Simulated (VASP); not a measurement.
Method: RPBE GGA, VASP's PBE PAW potentials (set 64) (plane waves; VASP).

A VASP calculation is set up with these files.

INCAR:
```
ALGO = Normal
EDIFF = 1E-6
EDIFFG = -0.01
ENCUT = 520
GGA = RP
IBRION = 2
ISIF = 3
ISMEAR = 0
LASPH = .TRUE.
LCHARG = .FALSE.
LMAXMIX = 4
LREAL = .FALSE.
LWAVE = .FALSE.
NELM = 100
NSW = 60
PREC = Accurate
SIGMA = 0.05
SYSTEM = SrTe
```

File POSCAR:
```
SrTe
1
    0.0000000000     3.3300000000     3.3300000000
    3.3300000000     0.0000000000     3.3300000000
    3.3300000000     3.3300000000     0.0000000000
Sr Te
1 1
Direct
  0.0000000000   0.0000000000   0.0000000000
  0.5000000000   0.5000000000   0.5000000000
```

### KPOINTS
```
Regular mesh
0
G
6 6 6
```

POTCAR, in this order: Sr_sv Te (PBE.64 set). Program: vasp_std.

What VASP printed:

File OUTCAR:
```
 ion  position               nearest neighbor table
   1  0.000  0.000  0.000-   2 3.33   2 3.33   2 3.33   2 3.33   2 3.33   2 3.33
   2  0.500  0.500  0.500-   1 3.33   1 3.33   1 3.33   1 3.33   1 3.33   1 3.33
  LATTYP: Found a face centered cubic cell.
 ALAT       =     6.6600000000
 Subroutine PRICEL returns:
 Original cell was already a primitive cell.
 Subroutine GETGRP returns: Found 48 space group operations
The static configuration has the point symmetry O_h .
The dynamic configuration has the point symmetry O_h .
 Subroutine INISYM returns: Found 48 space group operations
 Subroutine IBZKPT returns following result:
 Found     16 irreducible k-points:

 Following reciprocal coordinates:
            Coordinates               Weight
  0.000000  0.000000  0.000000      1.000000
  0.166667  0.000000  0.000000      8.000000
  0.333333  0.000000  0.000000      8.000000
  0.500000  0.000000  0.000000      4.000000
  0.166667  0.166667  0.000000      6.000000
  0.333333  0.166667  0.000000     24.000000
  0.500000  0.166667  0.000000     24.000000
 -0.333333  0.166667  0.000000     24.000000
 -0.166667  0.166667  0.000000     12.000000
...
```

File OSZICAR:
```
       N       E                     dE             d eps       ncg     rms          rms(c)
DAV:   1     0.756238974063E+02    0.75624E+02   -0.72460E+03   384   0.119E+03
DAV:   2    -0.295190110381E+01   -0.78576E+02   -0.73853E+02   460   0.206E+02
DAV:   3    -0.757580969572E+01   -0.46239E+01   -0.45799E+01   540   0.462E+01
DAV:   4    -0.773974175551E+01   -0.16393E+00   -0.16381E+00   592   0.831E+00
DAV:   5    -0.774281955287E+01   -0.30778E-02   -0.30777E-02   520   0.102E+00    0.147E+01
DAV:   6    -0.767182059918E+01    0.70999E-01   -0.18046E-01   472   0.275E+00    0.881E+00
DAV:   7    -0.769579740743E+01   -0.23977E-01   -0.22890E-01   508   0.358E+00    0.100E+00
DAV:   8    -0.769865709951E+01   -0.28597E-02   -0.24204E-02   460   0.882E-01    0.325E-01
DAV:   9    -0.769912304612E+01   -0.46595E-03   -0.98679E-04   520   0.282E-01    0.119E-01
DAV:  10    -0.769959634037E+01   -0.47329E-03   -0.48233E-04   456   0.156E-01    0.397E-02
DAV:  11    -0.769965313595E+01   -0.56796E-04   -0.77191E-05   488   0.589E-02    0.254E-02
DAV:  12    -0.769965815998E+01   -0.50240E-05   -0.11169E-05   464   0.221E-02    0.373E-03
DAV:  13    -0.769965840695E+01   -0.24698E-06   -0.45318E-07   360   0.454E-03
   1 F= -.76996584E+01 E0= -.76996584E+01  d E =-.769966E+01
       N       E                     dE             d eps       ncg     rms          rms(c)
DAV:   1    -0.817096714519E+01   -0.47131E+00   -0.11053E+01   424   0.250E+01    0.609E+00
DAV:   2    -0.788009711595E+01    0.29087E+00   -0.99381E-01   568   0.734E+00    0.288E+00
DAV:   3    -0.775293454403E+01    0.12716E+00   -0.18279E-01   672   0.269E+00    0.249E+00
DAV:   4    -0.773613693875E+01    0.16798E-01   -0.60683E-02   632   0.146E+00    0.136E+00
DAV:   5    -0.773826152072E+01   -0.21246E-02   -0.32959E-02   636   0.105E+00    0.177E-01
DAV:   6    -0.773836109862E+01   -0.99578E-04   -0.54815E-04   468   0.197E-01    0.742E-02
DAV:   7    -0.773836344086E+01   -0.23422E-05   -0.32514E-05   556   0.510E-02    0.199E-02
DAV:   8    -0.773836476641E+01   -0.13256E-05   -0.21894E-06   464   0.984E-03    0.132E-02
DAV:   9    -0.773836408690E+01    0.67951E-06   -0.27705E-07   304   0.446E-03
   2 F= -.77383641E+01 E0= -.77383641E+01  d E =-.387057E-01
       N       E                     dE             d eps       ncg     rms          rms(c)
DAV:   1    -0.774352308770E+01   -0.51583E-02   -0.11741E-01   436   0.256E+00    0.460E-01
DAV:   2    -0.774015324737E+01    0.33698E-02   -0.93089E-03   508   0.774E-01    0.251E-01
DAV:   3    -0.773870798409E+01    0.14453E-02   -0.34156E-03   652   0.380E-01    0.153E-01
DAV:   4    -0.773875807432E+01   -0.50090E-04   -0.17891E-04   704   0.882E-02    0.844E-02
DAV:   5    -0.773881305574E+01   -0.54981E-04   -0.22597E-04   640   0.821E-02    0.116E-02
DAV:   6    -0.773881307624E+01   -0.20500E-07   -0.40701E-06   444   0.153E-02
   3 F= -.77388131E+01 E0= -.77388131E+01  d E =-.391547E-01
```

File OUTCAR:
```
------------------------ aborting loop because EDIFF is reached ----------------------------------------
  FORCE on cell =-STRESS in cart. coord.  units (eV):
  Direction    XX          YY          ZZ          XY          YZ          ZX
  --------------------------------------------------------------------------------------
  Total        0.0057941      0.0057941      0.0057941      0.0000000      0.0000000     -0.0000000
  in kB        0.1169967      0.1169967      0.1169967      0.0000000      0.0000000     -0.0000000
  external PRESSURE =       0.1169967 kB  Pullay stress =       0.0000000 kB
  volume of cell :       79.35
      direct lattice vectors                 reciprocal lattice vectors
    -0.000000000  3.410594605  3.410594605    -0.146602003  0.146602003  0.146602003
     3.410594605 -0.000000000  3.410594605     0.146602003 -0.146602003  0.146602003
     3.410594605  3.410594605  0.000000000     0.146602003  0.146602003 -0.146602003
 POSITION                                       TOTAL-FORCE (eV/Angst)
 -----------------------------------------------------------------------------------
      0.00000      0.00000      0.00000         0.000000      0.000000     -0.000000
      3.41059      3.41059      3.41059         0.000000      0.000000      0.000000
 -----------------------------------------------------------------------------------
    total drift:                                0.000000      0.000000      0.000000
  FREE ENERGIE OF THE ION-ELECTRON SYSTEM (eV)
  ---------------------------------------------------
  free  energy   TOTEN  =        -7.7388130762 eV

  energy  without entropy=       -7.7388130762  energy(sigma->0) =       -7.73881308

 reached required accuracy - stopping structural energy minimisation
```
(Selected blocks of OUTCAR.)

### CONTCAR
```
SrTe
   1.00000000000000
    -0.0000000000000000    3.4105946047232023    3.4105946047232023
     3.4105946047232023   -0.0000000000000000    3.4105946047232023
     3.4105946047232023    3.4105946047232023    0.0000000000000000
  Sr              Te
     1     1
Direct
     0.0000000000000000    0.0000000000000000    0.0000000000000000
     0.5000000000000000    0.5000000000000000    0.5000000000000000
```

Energy and stress use the plane-wave basis of the starting cell.

The compound is SrTe in the rock salt structure. This run relaxes it. Symmetry was kept, so distortions that lower it aren't found.
